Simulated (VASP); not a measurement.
Level of theory: r2SCAN meta-GGA, VASP's PBE PAW potentials (set 64) (plane waves; VASP 6.6.1).

A VASP calculation is set up with these files.

INCAR:
```
NELM=100   # most electronic steps
LCHARG=.False.
LREAL=.False.   # projection in real space or not
LASPH=.True.   # aspherical one-centre terms
NEDOS=601   # DOS grid
SYSTEM=Te
PREC=Accurate
EDIFF=1E-7
ENCUT=400
LMIXTAU=.True.
LMAXMIX=4
LORBIT=11   # lm-projected
ISMEAR=-5
ISIF=2   # forces and stress, cell fixed
METAGGA=R2SCAN
ALGO=Normal   # blocked Davidson
LEFG=.True.
LWAVE=.False.
```

**KPOINTS**
```
Automatic mesh
0
Gamma
7 4 11
0 0 0
```

KPOINTS_OPT:
```
k-points along high-symmetry lines
5
Line-mode
Reciprocal
  0.000000   0.000000   0.000000 ! GAMMA
  0.500000   0.000000   0.000000 ! X

  0.500000   0.000000   0.000000 ! X
  0.500000   0.500000   0.000000 ! S

  0.500000   0.500000   0.000000 ! S
  0.000000   0.500000   0.000000 ! Y

  0.000000   0.500000   0.000000 ! Y
  0.000000   0.000000   0.000000 ! GAMMA

  0.000000   0.000000   0.000000 ! GAMMA
  0.000000   0.000000   0.500000 ! Z

  0.000000   0.000000   0.500000 ! Z
  0.500000   0.000000   0.500000 ! U

  0.500000   0.000000   0.500000 ! U
  0.500000   0.500000   0.500000 ! R

  0.500000   0.500000   0.500000 ! R
  0.000000   0.500000   0.500000 ! T

  0.000000   0.500000   0.500000 ! T
  0.000000   0.000000   0.500000 ! Z

  0.500000   0.000000   0.000000 ! X
  0.500000   0.000000   0.500000 ! U

  0.000000   0.500000   0.000000 ! Y
  0.000000   0.500000   0.500000 ! T

  0.500000   0.500000   0.000000 ! S
  0.500000   0.500000   0.500000 ! R
```

**POSCAR**
```
Te
1.0
  5.2890210514   0.0000000000   0.0000000000
  0.0000000000   8.4415210067   0.0000000000
  0.0000000000   0.0000000000   3.0922354479
Te
4
Cart
  4.2573488543   0.9269521532   0.7226475495
  1.0316721971   7.5145688535   0.7226475495
  1.6128383286   3.2938083502   2.3695878984
  3.6761827228   5.1477126565   2.3695878984
```

POTCAR, in this order: Te (PBE.64 set). Program: vasp_std.

For a metal the tetrahedron method with Blöchl corrections gives inexact stress and forces. Unless said otherwise, spin-orbit coupling is left out, though it shifts the bands of the heavy elements here.

Q: What does the run give for the energy per atom (σ→0), band gap (over mesh and band path)?

A: 
| Property | Result |
|---|---|
| energy per atom (σ→0) | -25.309 eV/atom |
| band gap (over mesh and band path) | none (metal, semimetal or under 0.01 eV) |

OSZICAR:
```
...
DAV:  18    -0.101236258077E+03   -0.17598E-03   -0.74798E-05  2304   0.787E-02    0.367E-02
DAV:  19    -0.101236259089E+03   -0.10124E-05   -0.18708E-06  2680   0.128E-02    0.327E-02
DAV:  20    -0.101236257974E+03    0.11157E-05   -0.64073E-07  2352   0.736E-03    0.302E-02
DAV:  21    -0.101236259069E+03   -0.10953E-05   -0.25327E-07  1760   0.532E-03    0.179E-02
DAV:  22    -0.101236258833E+03    0.23596E-06   -0.17604E-07  1488   0.451E-03    0.121E-02
DAV:  23    -0.101236258804E+03    0.28677E-07   -0.12038E-07  1160   0.247E-03
   1 F= -.10123626E+03 E0= -.10123626E+03  d E =0.000000E+00
       N       E                     dE             ncg
```

The structure comes from a computed database's Te entry (P2_12_12); how it stands against other phases isn't given here. It was relaxed first, but isn't at a minimum for this run's settings: forces of up to 0.24 eV/Å remain on the atoms.
